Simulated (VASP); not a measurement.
Output of a VASP run:

File OSZICAR:
```
...
DAV:  13    -0.786667438982E+01   -0.11596E-04   -0.32951E-05   624   0.363E-02    0.210E-02
DAV:  14    -0.786667288452E+01    0.15053E-05   -0.21999E-06   592   0.102E-02    0.113E-02
DAV:  15    -0.786667416040E+01   -0.12759E-05   -0.47068E-06   448   0.118E-02    0.165E-03
DAV:  16    -0.786667423472E+01   -0.74323E-07   -0.11787E-07   552   0.292E-03
   1 F= 0.48347325E+01 E0= 0.48347325E+01  d E =0.483473E+01
       N       E                     dE             d eps       ncg     rms          rms(c)
DAV:   1    -0.114415750963E+02   -0.35749E+01   -0.16529E+02   664   0.136E+02    0.278E+01
DAV:   2    -0.648324047062E+01    0.49583E+01   -0.11935E+01   592   0.371E+01    0.688E+00
DAV:   3    -0.526253593726E+01    0.12207E+01   -0.38295E+00   864   0.167E+01    0.485E+00
DAV:   4    -0.527645462341E+01   -0.13919E-01   -0.42777E-01   880   0.361E+00    0.290E+00
DAV:   5    -0.532196220097E+01   -0.45508E-01   -0.11165E-01   792   0.135E+00    0.923E-01
DAV:   6    -0.532850042821E+01   -0.65382E-02   -0.86354E-03   888   0.487E-01    0.492E-01
DAV:   7    -0.532945087108E+01   -0.95044E-03   -0.30585E-03   896   0.328E-01    0.177E-01
DAV:   8    -0.532943448261E+01    0.16388E-04   -0.30994E-04   800   0.157E-01    0.514E-02
DAV:   9    -0.532942894492E+01    0.55377E-05   -0.37800E-05   720   0.336E-02    0.188E-02
DAV:  10    -0.532942838282E+01    0.56210E-06   -0.87556E-06   824   0.178E-02
   2 F= 0.49506040E+01 E0= 0.49506040E+01  d E =0.115872E+00
       N       E                     dE             d eps       ncg     rms          rms(c)
DAV:   1    -0.848620257031E+01   -0.31568E+01   -0.46114E+01   576   0.730E+01    0.123E+01
DAV:   2    -0.740289917355E+01    0.10833E+01   -0.45384E+00   744   0.204E+01    0.568E+00
DAV:   3    -0.696664868470E+01    0.43625E+00   -0.76576E-01   864   0.783E+00    0.528E+00
DAV:   4    -0.693648622471E+01    0.30162E-01   -0.21288E-01   888   0.244E+00    0.235E+00
DAV:   5    -0.694159118489E+01   -0.51050E-02   -0.12400E-01   944   0.205E+00    0.697E-01
DAV:   6    -0.694101117280E+01    0.58001E-03   -0.19515E-03   672   0.316E-01    0.434E-01
DAV:   7    -0.694086820526E+01    0.14297E-03   -0.31669E-04   760   0.152E-01    0.175E-01
DAV:   8    -0.694083169746E+01    0.36508E-04   -0.19474E-04   928   0.724E-02    0.211E-02
DAV:   9    -0.694083387727E+01   -0.21798E-05   -0.62011E-06   648   0.170E-02    0.191E-02
DAV:  10    -0.694084059448E+01   -0.67172E-05   -0.11519E-05   768   0.286E-02    0.179E-02
DAV:  11    -0.694083810089E+01    0.24936E-05   -0.16784E-06   400   0.133E-02    0.577E-03
DAV:  12    -0.694083667125E+01    0.14296E-05   -0.10557E-06   320   0.842E-03    0.454E-03
DAV:  13    -0.694083677314E+01   -0.10189E-06   -0.25929E-07   304   0.463E-03
   3 F= 0.46288393E+01 E0= 0.46288393E+01  d E =-.205893E+00
       N       E                     dE             d eps       ncg     rms          rms(c)
DAV:   1    -0.691501810769E+01    0.25819E-01   -0.18233E-02   624   0.145E+00    0.197E-01
DAV:   2    -0.691453910224E+01    0.47901E-03   -0.16290E-03   736   0.404E-01    0.870E-02
DAV:   3    -0.691435930486E+01    0.17980E-03   -0.56354E-04   880   0.209E-01    0.772E-02
DAV:   4    -0.691437584826E+01   -0.16543E-04   -0.41212E-05   640   0.466E-02    0.277E-02
DAV:   5    -0.691438216341E+01   -0.63151E-05   -0.42609E-05   968   0.390E-02    0.109E-02
DAV:   6    -0.691438246535E+01   -0.30194E-06   -0.72553E-07   376   0.692E-03
   4 F= 0.46286971E+01 E0= 0.46286971E+01  d E =-.206035E+00
```

**OUTCAR**
```
------------------------ aborting loop because EDIFF is reached ----------------------------------------
  FORCE on cell =-STRESS in cart. coord.  units (eV):
  Direction    XX          YY          ZZ          XY          YZ          ZX
  --------------------------------------------------------------------------------------
  Total       11.5384857     11.5384857     11.5384857      0.0000000     -0.0000000      0.0000000
  in kB      299.8806080    299.8806080    299.8806080      0.0000000     -0.0000000      0.0000000
  external PRESSURE =      -0.1193920 kB  Pullay stress =     300.0000000 kB
  volume of cell :       61.65
      direct lattice vectors                 reciprocal lattice vectors
     0.000000000  3.135405194  3.135405194    -0.159469022  0.159469022  0.159469022
     3.135405194  0.000000000  3.135405194     0.159469022 -0.159469022  0.159469022
     3.135405194  3.135405194  0.000000000     0.159469022  0.159469022 -0.159469022
  FREE ENERGIE OF THE ION-ELECTRON SYSTEM (eV)
  ---------------------------------------------------
  free  energy   TOTEN  =        -6.9143824653 eV

  energy  without entropy=       -6.9143824653  energy(sigma->0) =       -6.91438247
  enthalpy is  TOTEN    =         4.6286970763 eV   P V=       11.5430795416

 reached required accuracy - stopping structural energy minimisation
```
(Selected blocks of OUTCAR.)

POSCAR:
```
K2S
1
    0.0000000000     3.2369579025     3.2369579025
    3.2369579025     0.0000000000     3.2369579025
    3.2369579025     3.2369579025     0.0000000000
K S
2 1
Direct
  0.2500000000   0.2500000000   0.2500000000
  0.7500000000   0.7500000000   0.7500000000
  0.0000000000   0.0000000000   0.0000000000
```

Reconstruct the remaining input files.

Several could match; the one computed here: the input of the run itself, PBE GGA, plane waves, VASP's PBE PAW potentials (set 64).

INCAR:
```
ALGO = Normal
EDIFF = 1E-6
EDIFFG = -0.02
ENCUT = 500
GGA = PE
IBRION = 2
ISIF = 3
ISMEAR = 0
LASPH = .TRUE.
LCHARG = .FALSE.
LREAL = .FALSE.
LWAVE = .FALSE.
NELM = 100
NSW = 40
PREC = Accurate
PSTRESS = 300
SIGMA = 0.05
SYSTEM = K2S
```

**KPOINTS**
```
Automatic mesh
0
Gamma
6 6 6
0 0 0
```

POTCAR, in this order: K_sv S (PBE.64 set). Program: vasp_std.

Energy and stress use the plane-wave basis of the starting cell.

The compound is K2S in the antifluorite structure. This run relaxes it under an external pressure of 30 GPa. Symmetry was kept, so distortions that lower it aren't found.
